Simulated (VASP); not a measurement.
# Ta3AsAu2O13 (Cm) in VASP: notebook

The runs below take Ta3AsAu2O13 through relaxation of cell and atoms, with PBE, LDA, PBEsol.

Everything below comes from runs of VASP 6.6.1. Logs are shortened: lines on timing, memory, paths and dates and some standing lists are left out, and cuts for length are marked.

## 1. Starting point

The structure is monoclinic, space group Cm (No. 8). The conventional cell has a = 13.601 Å, b = 3.843 Å, c = 10.515 Å, α = 90.00°, β = 99.65°, γ = 90.00°. Around Ta (site symmetry m) lie 4 O at 1.84 to 1.97 Å. Ta (site symmetry m) has 5 O at 1.82 to 2.06 Å as nearest neighbours. Around Ta (site symmetry m) lie 5 O at 1.83 to 2.10 Å. As (site symmetry m) has 3 O at 1.70 to 1.95 Å as nearest neighbours. Au (site symmetry m) has 4 O at 1.98 to 2.05 Å as nearest neighbours. Au (site symmetry m) is surrounded by 4 O at 1.93 to 2.06 Å. O (site symmetry m) has 2 Ta at 1.84 to 2.06 Å as nearest neighbours. Around O (site symmetry m) lie 1 Ta at 1.90 Å and 1 Au at 1.98 Å.

The cell was built by a generator and needn't be a form met in nature.

## 2. Relaxation of cell and atoms, PBE

Contents of INCAR:

```
PREC = Accurate
ENCUT = 600
EDIFF = 1E-6
ISMEAR = -1
SIGMA = 0.05
LREAL = False
LASPH = True
NELM = 80
ALGO = Normal
ISIF = 3
LWAVE = False
LCHARG = False
GGA = PE
IBRION = 2
NSW = 60
EDIFFG = -0.01
KPAR = 4
```

Contents of KPOINTS:

```
Automatic mesh
0
Gamma
  7 7 3
```

Contents of POSCAR:

```
Ta3AsAu2O13
1.0
    6.8006700000     -1.9216300000     -0.0262100000
    6.8006700000      1.9216300000     -0.0262100000
   -1.7222500000      0.0000000000     10.3728800000
Ta As Au O
3 1 2 13
Direct
    0.2983200000      0.2983200000      0.6304200000
    0.3583800000      0.3583800000      0.0038600000
    0.6415300000      0.6415300000      0.9984100000
    0.7021000000      0.7021000000      0.3624900000
    0.6017600000      0.6017600000      0.6318100000
    0.3998900000      0.3998900000      0.3657700000
    0.3425700000      0.3425700000      0.8055700000
    0.4163800000      0.4163800000      0.5563500000
    0.7815900000      0.7815900000      0.5938900000
    0.6595800000      0.6595800000      0.2007100000
    0.5909500000      0.5909500000      0.4348600000
    0.2189700000      0.2189700000      0.4115600000
    0.6154600000      0.6154600000      0.8221400000
    0.1440000000      0.1440000000      0.6409700000
    0.3830000000      0.3830000000      0.1794700000
    0.8449800000      0.8449800000      0.3582500000
    0.5005000000      0.5005000000      0.0025800000
    0.8126900000      0.8126900000      0.9923200000
    0.1873700000      0.1873700000      0.0085600000
```

Potentials or basis: VASP PAW PBE potentials, release 64 (Ta_pv, As, Au, O).

Started as:

```bash
$ cat potpaw_PBE.64/Ta_pv/POTCAR potpaw_PBE.64/As/POTCAR potpaw_PBE.64/Au/POTCAR potpaw_PBE.64/O/POTCAR > POTCAR
$ mpirun -np 4 vasp_std > vasp.out
```

OUTCAR:

```text
PREC = Accurate
   ENCUT = 600
   EDIFF = 1E-6
   ISMEAR = -1
   LREAL = False
   LASPH = True
   NELM = 80
   ISIF = 3
   GGA = PE
   IBRION = 2
   NSW = 60
   EDIFFG = -0.01

 ion  position               nearest neighbor table
   1  0.298  0.298  0.630-   7 1.84   8 1.90   9 1.97   9 1.97  14 2.12  12 2.37   5 3.29   5 3.29
                             6 3.31
   2  0.358  0.358  0.004-  15 1.82  17 1.94  18 2.02  18 2.02   7 2.06  19 2.33   3 3.51   3 3.51

   3  0.642  0.642  0.998-  13 1.83  17 1.93  19 2.02  19 2.02  10 2.10  18 2.34   2 3.51   2 3.51

   4  0.702  0.702  0.362-  10 1.70  11 1.80  16 1.95  12 1.99  12 1.99
   5  0.602  0.602  0.632-  13 1.98  14 2.00  14 2.00  11 2.05   8 2.51   9 2.54   1 3.29   1 3.29
                             6 3.58
   6  0.400  0.400  0.366-  15 1.93   8 1.98  16 2.06  16 2.06  11 2.58  12 2.59   1 3.31   5 3.58

   7  0.343  0.343  0.806-   1 1.84   2 2.06
   8  0.416  0.416  0.556-   1 1.90   6 1.98   5 2.51
   9  0.782  0.782  0.594-   1 1.97   1 1.97   5 2.54
  10  0.660  0.660  0.201-   4 1.70   3 2.10
  11  0.591  0.591  0.435-   4 1.80   5 2.05   6 2.58
  12  0.219  0.219  0.412-   4 1.99   4 1.99   1 2.37   6 2.59
  13  0.615  0.615  0.822-   3 1.83   5 1.98
  14  0.144  0.144  0.641-   5 2.00   5 2.00   1 2.12
  15  0.383  0.383  0.179-   2 1.82   6 1.93
  16  0.845  0.845  0.358-   4 1.95   6 2.06   6 2.06
  17  0.501  0.501  0.003-   3 1.93   2 1.94
  18  0.813  0.813  0.992-   2 2.02   2 2.02   3 2.34
  19  0.187  0.187  0.009-   3 2.02   3 2.02   2 2.33

  LATTYP: Found a base centered monoclinic cell.
 ALAT       =    13.6014410138
 B/A-ratio  =     0.2825627076
 C/A-ratio  =     0.7730713196
 COS(beta)  =    -0.1675923702

  Lattice vectors:

 A1 = (   6.8006700000,  -1.9216300000,  -0.0262100000)
 A2 = (   6.8006700000,   1.9216300000,  -0.0262100000)
 A3 = (  -1.7222500000,   0.0000000000,  10.3728800000)

Analysis of symmetry for initial positions (statically):
=====================================================================
 Subroutine PRICEL returns:
 Original cell was already a primitive cell.

 Routine SETGRP: Setting up the symmetry group for a
 base centered monoclinic supercell.

 Subroutine GETGRP returns: Found  2 space group operations
 (whereof  2 operations were pure point group operations)
 out of a pool of  4 trial point group operations.

The static configuration has the point symmetry C_1h.

Analysis of symmetry for dynamics (positions and initial velocities):
=====================================================================
 Subroutine PRICEL returns:
 Original cell was already a primitive cell.
[... 167 lines left out ...]
   GGA     = PE    functional components
   LHFCALC =     F    Hartree Fock is set to
   AEXX    =    0.0000 exact exchange contribution
   IVDW    =     0    specifies the selected vdW correction
   LEPSILON=     F    determine dielectric tensor
   LRPA    =     F    only Hartree local field effects (RPA)
 conjugate gradient relaxation of ions
 non-spin polarized calculation
  energy-cutoff  :      600.00
  volume of cell :      270.94
 maximum number of plane-waves:      9075
   NGX = 29   NGY = 29   NGZ = 41

--------------------------------------- Ionic step        1  -------------------------------------------

 number of electron     138.0000005 magnetization

 Free energy of the ion-electron system (eV)
  ---------------------------------------------------
  ext. energy  EPLUGINS =         0.00000000
  ---------------------------------------------------
  free energy    TOTEN  =      -142.05150778 eV

  energy without entropy =     -142.03397110  energy(sigma->0) =     -142.04273944

------------------------ aborting loop because EDIFF is reached ----------------------------------------

  FORCE on cell =-STRESS in cart. coord.  units (eV):
  Direction    XX          YY          ZZ          XY          YZ          ZX
  --------------------------------------------------------------------------------------
  -------------------------------------------------------------------------------------
  Total        0.5076847      0.5351790      1.5088410      0.0000000      0.0000000     -0.0797712
  in kB        3.0021460      3.1647309      8.9223907      0.0000000      0.0000000     -0.4717195
  external PRESSURE =       5.0297559 kB  Pullay stress =       0.0000000 kB
[... 140 lines left out ...]
  FREE ENERGIE OF THE ION-ELECTRON SYSTEM (eV)
  ---------------------------------------------------
  free  energy   TOTEN  =      -142.0549494655 eV

  energy  without entropy=     -142.0371674342  energy(sigma->0) =     -142.04605845

[... ionic steps 4 to 17 ...]

--------------------------------------- Ionic step       18  -------------------------------------------

 number of electron     138.0000010 magnetization

------------------------ aborting loop because EDIFF is reached ----------------------------------------
[... 101 lines left out ...]
--------------------------------------- Ionic step       20  -------------------------------------------

 number of electron     138.0000010 magnetization

 Free energy of the ion-electron system (eV)
  ---------------------------------------------------
  ext. energy  EPLUGINS =         0.00000000
  ---------------------------------------------------
  free energy    TOTEN  =      -142.05656069 eV

  energy without entropy =     -142.03851715  energy(sigma->0) =     -142.04753892

 E-fermi :   2.0223     XC(G=0):  -9.8066

 val. band max:        2.0016417860   @ k =  -0.1429  -0.1429   0.3333
 cond. band min:       2.0482664924   @ k =   0.1429   0.1429   0.3333
 fundamental gap:      0.0466247064
 Fermi energy:         2.0222832751

 k-point     1 :       0.0000    0.0000    0.0000
  band No.  band energies     occupation
      1     -33.2656      2.00000
      2     -33.1883      2.00000
      3     -33.1349      2.00000
      4     -33.1126      2.00000
      5     -33.0895      2.00000
      6     -33.0541      2.00000
[... 2005 lines left out ...]
     80       6.7516      0.00000
     81       6.7880      0.00000

 [... further k-points ...]

 [bands above 81 left out]

------------------------ aborting loop because EDIFF is reached ----------------------------------------

  FORCE on cell =-STRESS in cart. coord.  units (eV):
  Direction    XX          YY          ZZ          XY          YZ          ZX
  --------------------------------------------------------------------------------------
  -------------------------------------------------------------------------------------
  Total       -0.0090556      0.0092595      0.0126403      0.0000000      0.0000000     -0.0343006
  in kB       -0.0535339      0.0547391      0.0747255      0.0000000      0.0000000     -0.2027748
  external PRESSURE =       0.0253102 kB  Pullay stress =       0.0000000 kB
[... 34 lines left out ...]
  FREE ENERGIE OF THE ION-ELECTRON SYSTEM (eV)
  ---------------------------------------------------
  free  energy   TOTEN  =      -142.0565606891 eV

  energy  without entropy=     -142.0385171485  energy(sigma->0) =     -142.04753892

 reached required accuracy - stopping structural energy minimisation
```

OSZICAR:

```text
N       E                     dE             d eps       ncg     rms          rms(c)
DAV:   1     0.129173138085E+04    0.12917E+04   -0.81878E+04  7360   0.183E+03
DAV:   2    -0.566389740995E+02   -0.13484E+04   -0.13049E+04  8280   0.446E+02
DAV:   3    -0.173526971778E+03   -0.11689E+03   -0.11552E+03  8522   0.131E+02
[... 141 lines left out ...]
       N       E                     dE             d eps       ncg     rms          rms(c)
DAV:   1    -0.142056548398E+03   -0.76181E-06   -0.82413E-03  7216   0.376E-01    0.235E-02
DAV:   2    -0.142056562520E+03   -0.14121E-04   -0.21201E-04  7272   0.587E-02    0.129E-02
DAV:   3    -0.142056561445E+03    0.10752E-05   -0.66900E-06  8704   0.111E-02    0.706E-03
DAV:   4    -0.142056560689E+03    0.75543E-06   -0.18141E-06  4482   0.693E-03
  20 F= -.14205656E+03 E0= -.14204754E+03  d E =-.133819E-04
```

CONTCAR:

```text
Ta3AsAu2O13
   1.00000000000000
     6.7934374263534014   -1.9238226230021134   -0.0286157089607263
     6.7934374263534014    1.9238226230021134   -0.0286157089607263
    -1.7240753851784962    0.0000000000000000   10.3757132012341771
  Ta              As              Au              O
     3     1     2    13
Direct
     0.2978006050728791    0.2978006050728791    0.6300991331697893
     0.3580877126110643    0.3580877126110643    0.0038709729808250
     0.6417732807188432    0.6417732807188432    0.9987320075492627
     0.7025759487971605    0.7025759487971605    0.3629604722513232
     0.6012029056565920    0.6012029056565920    0.6316718106391583
     0.4007163934849045    0.4007163934849045    0.3661850918820050
[... 11 lines left out ...]
     0.8125710200789713    0.8125710200789713    0.9924872043735492
     0.1877569691198563    0.1877569691198563    0.0083385751558778

  0.00000000E+00  0.00000000E+00  0.00000000E+00
  0.00000000E+00  0.00000000E+00  0.00000000E+00
  0.00000000E+00  0.00000000E+00  0.00000000E+00
  0.00000000E+00  0.00000000E+00  0.00000000E+00
  0.00000000E+00  0.00000000E+00  0.00000000E+00
  0.00000000E+00  0.00000000E+00  0.00000000E+00
[... 11 lines left out ...]
  0.00000000E+00  0.00000000E+00  0.00000000E+00
  0.00000000E+00  0.00000000E+00  0.00000000E+00
```

Run time: 49 min. Hardware: 4 MPI ranks of AMD EPYC 9R45 (Zen 5), shared host; peak memory 1.3 GiB.

What came out:

| Property | Result |
| --- | --- |
| Free energy | -142.0566 eV |
| Relaxed volume | 14.26 Å³/atom |
| Relaxed cell | a = 7.061 Å, b = 7.061 Å, c = 10.518 Å, α = 99.31°, β = 99.31°, γ = 31.62° |
| Space group after relaxing (to 0.05 Å) | Cm (No. 8) |
| Energy gained by relaxing | 0.3 meV/atom |
| Ionic steps | 20 |
| Pressure after relaxing | 0.0 GPa |
| Largest force after relaxing | 0.009 eV/Å |
| Band gap on the k mesh | none (metal or under the smearing width) |

Forces on the atoms (eV/Å):
```
Ta   0.008  0.000  0.004
Ta   0.002  0.000 -0.004
Ta   0.005  0.000  0.001
As   0.001  0.000  0.004
Au   0.005  0.000  0.000
Au  -0.006  0.000  0.004
O   -0.005  0.000  0.002
O   -0.002  0.000 -0.002
O   -0.005  0.000  0.000
O    0.003  0.000  0.003
O   -0.005  0.000 -0.001
O    0.002  0.000 -0.005
O    0.000  0.000 -0.004
O   -0.005  0.000 -0.002
O    0.000  0.000  0.007
O    0.001  0.000 -0.006
O    0.000  0.000 -0.004
O    0.002  0.000 -0.001
O   -0.002  0.000  0.003
```

Step by step:
```
step  energy change (eV)  largest force (eV/Å)  pressure (GPa)  volume (Å³)
   1              0.0000                0.2823            0.50       270.94
   2              0.0135                0.5257           -1.25       272.70
   3             -0.0034                0.0992           -0.05       271.48
   4             -0.0041                0.0632           -0.06       271.44
   5             -0.0041                0.0432           -0.06       271.45
   6             -0.0045                0.0365           -0.01       271.27
   7             -0.0046                0.0400            0.01       271.16
   8             -0.0048                0.0305            0.02       271.07
   9             -0.0048                0.0301            0.02       271.06
  10             -0.0049                0.0260           -0.03       271.07
  11             -0.0049                0.0193           -0.02       271.07
  12             -0.0049                0.0219            0.00       271.02
  13             -0.0049                0.0182            0.00       271.03
  14             -0.0050                0.0163            0.01       271.01
  15             -0.0050                0.0189            0.01       271.01
  16             -0.0050                0.0135            0.00       271.01
  17             -0.0050                0.0211            0.00       271.01
  18             -0.0050                0.0108            0.01       271.01
  19             -0.0050                0.0128            0.01       271.00
  20             -0.0051                0.0086            0.00       271.02
```

Final structure:
```yaml
crystal:
  lattice:
    - [6.79344, -1.92382, -0.02862]
    - [6.79344, 1.92382, -0.02862]
    - [-1.72408, 0.00000, 10.37571]
  atoms:
    - { symbol: Ta, position: [0.29780, 0.29780, 0.63010] }
    - { symbol: Ta, position: [0.35809, 0.35809, 0.00387] }
    - { symbol: Ta, position: [0.64177, 0.64177, 0.99873] }
    - { symbol: As, position: [0.70258, 0.70258, 0.36296] }
    - { symbol: Au, position: [0.60120, 0.60120, 0.63167] }
    - { symbol: Au, position: [0.40072, 0.40072, 0.36619] }
    - { symbol: O, position: [0.34229, 0.34229, 0.80556] }
    - { symbol: O, position: [0.41685, 0.41685, 0.55698] }
    - { symbol: O, position: [0.78111, 0.78111, 0.59297] }
    - { symbol: O, position: [0.65962, 0.65962, 0.20016] }
    - { symbol: O, position: [0.59011, 0.59011, 0.43466] }
    - { symbol: O, position: [0.21921, 0.21921, 0.41170] }
    - { symbol: O, position: [0.61537, 0.61537, 0.82192] }
    - { symbol: O, position: [0.14360, 0.14360, 0.64078] }
    - { symbol: O, position: [0.38353, 0.38353, 0.17986] }
    - { symbol: O, position: [0.84544, 0.84544, 0.35870] }
    - { symbol: O, position: [0.50041, 0.50041, 0.00235] }
    - { symbol: O, position: [0.81257, 0.81257, 0.99249] }
    - { symbol: O, position: [0.18776, 0.18776, 0.00834] }
```

Levels at points of the mesh, in eV from the Fermi level:
```
           k point  band 67  band 68  band 69  band 70  band 71  band 72
(0.00, 0.00, 0.00)    -0.69    -0.50    -0.31    -0.23     0.61     1.51
```

## 3. Relaxation of cell and atoms, LDA

INCAR, as its differences from that of step 2:

```diff
@@ -12,3 +12,2 @@
 LCHARG = False
-GGA = PE
 IBRION = 2
```

KPOINTS is that of step 2.

POSCAR is that of step 2.

Potentials or basis: VASP PAW LDA potentials, release 64 (Ta_pv, As, Au, O).

Started as:

```bash
$ cat potpaw_LDA.64/Ta_pv/POTCAR potpaw_LDA.64/As/POTCAR potpaw_LDA.64/Au/POTCAR potpaw_LDA.64/O/POTCAR > POTCAR
$ mpirun -np 4 vasp_std > vasp.out
```

Run time: 1.7 h. Hardware: 4 MPI ranks of AMD EPYC 9R45 (Zen 5), shared host; peak memory 1.2 GiB.

The run converged. Its results:

- Free energy: -158.5274 eV
- Relaxed volume: 13.44 Å³/atom
- Relaxed cell: a = 6.912 Å, b = 6.912 Å, c = 10.314 Å, α = 99.79°, β = 99.79°, γ = 31.76°
- Space group after relaxing (to 0.05 Å): Cm (No. 8)
- Energy gained by relaxing: 24.2 meV/atom
- Ionic steps: 41
- Pressure after relaxing: 0.0 GPa
- Largest force after relaxing: 0.010 eV/Å
- Band gap on the k mesh: none (metal or under the smearing width)

Forces on the atoms (eV/Å):
```
Ta   0.000  0.000  0.000
Ta  -0.002  0.000 -0.004
Ta   0.005  0.000  0.001
As   0.003  0.000  0.005
Au  -0.008  0.000 -0.004
Au   0.001  0.000 -0.002
O    0.000  0.000  0.002
O   -0.006  0.000  0.005
O   -0.004  0.000  0.002
O   -0.001  0.000  0.001
O   -0.005  0.000 -0.001
O    0.001  0.000 -0.006
O    0.008  0.000 -0.001
O    0.010  0.000  0.001
O    0.002  0.000  0.001
O   -0.002  0.000  0.001
O   -0.002  0.000 -0.005
O   -0.004  0.000  0.004
O    0.004  0.000  0.000
```

Step by step:
```
step  energy change (eV)  largest force (eV/Å)  pressure (GPa)  volume (Å³)
   1              0.0000                0.3617           -8.80       270.94
   3             -0.3611                0.7576           -0.19       258.87
   5             -0.3952                0.3831           -0.17       257.72
   7             -0.4251                0.4469            0.33       255.83
   9             -0.4350                0.3129            0.03       255.72
  11             -0.4404                0.2224           -0.06       255.75
  13             -0.4461                0.1576           -0.05       255.63
  15             -0.4497                0.1704            0.04       255.42
  17             -0.4540                0.2010            0.05       255.32
  19             -0.4561                0.1510            0.01       255.35
  21             -0.4580                0.1044           -0.05       255.39
  23             -0.4587                0.0893            0.06       255.31
  25             -0.4591                0.0695           -0.03       255.39
  27             -0.4593                0.0333           -0.01       255.38
  29             -0.4594                0.0284            0.00       255.35
  31             -0.4595                0.0361            0.00       255.33
  33             -0.4596                0.0247            0.00       255.32
  35             -0.4597                0.0178            0.01       255.32
  37             -0.4597                0.0260           -0.01       255.35
  39             -0.4598                0.0117           -0.01       255.34
  41             -0.4598                0.0098            0.00       255.33
```

Final structure:
```
Ta As Au O
1.0
     6.64809   -1.89155   -0.05831
     6.64809    1.89155   -0.05831
    -1.73354    0.00000   10.16719
Ta As Au O
3 1 2 13
Direct
  0.29511 0.29511 0.62729
  0.35685 0.35685 0.00476
  0.64300 0.64300 0.00163
  0.70503 0.70503 0.36782
  0.59983 0.59983 0.63194
  0.40331 0.40331 0.36869
  0.33895 0.33895 0.80519
  0.41764 0.41764 0.56015
  0.77781 0.77781 0.57853
  0.66279 0.66279 0.20190
  0.58915 0.58915 0.43411
  0.22001 0.22001 0.41163
  0.61512 0.61512 0.82182
  0.14091 0.14091 0.63823
  0.38493 0.38493 0.18278
  0.84848 0.84848 0.35796
  0.50012 0.50012 0.00273
  0.81151 0.81151 0.99282
  0.18948 0.18948 0.01002
```

Levels at points of the mesh, in eV from the Fermi level:
```
           k point  band 65  band 66  band 67  band 68  band 69  band 70  band 71  band 72  band 73  band 74
(0.00, 0.00, 0.00)    -1.08    -0.83    -0.83    -0.48    -0.35    -0.13     0.71     1.65     2.86     3.04
```

The run has no spin-orbit coupling, so splittings on Au, Ta are missing.

(Part 1 of 2 ends here.)
